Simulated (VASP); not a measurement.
Given:

```
CELL_PARAMETERS angstrom
      0.00000     2.06004     2.06004
      2.06004     0.00000     2.06004
      2.06004     2.06004     0.00000
ATOMIC_POSITIONS crystal
  V  0.00000 0.00000 0.00000
  N  0.50000 0.50000 0.50000
```

Computed with PBE GGA, VASP's PBE PAW potentials (set 64) (plane waves; VASP). Numerical set-up: 600 eV cut-off, 14×14×14 Γ-centred mesh, first-order Methfessel-Paxton smearing of 0.10 eV, potentials V_sv N.

Each relaxation starts from this cell; other phases were not tried.

### Question
The cell is relaxed at 2 GPa. What happens?

### Answer
The volume per atom goes from 8.74 to 8.68 Å³ (-0.7 %), and the cell becomes a = 4.1107 Å, b = 4.1107 Å, c = 4.1107 Å, α = 90.00°, β = 90.00°, γ = 90.00°, space group Fm-3m.

### Question
The cell is relaxed at 10 GPa. What happens?

### Answer
The volume per atom goes from 8.74 to 8.48 Å³ (-3.0 %), and the cell becomes a = b = c = 4.0784 Å, α = β = γ = 90.00°, space group Fm-3m.

Failed runs are left out, and for metals the shear rows, which the mesh's noise covers.

The compound is VN in the rock salt structure, which distorts at low temperature. The run is not spin-polarised, so no magnetic state was tried. VASP warned that the highest of the 13 bands is occupied at some k-points; the effect of adding bands was not tested.
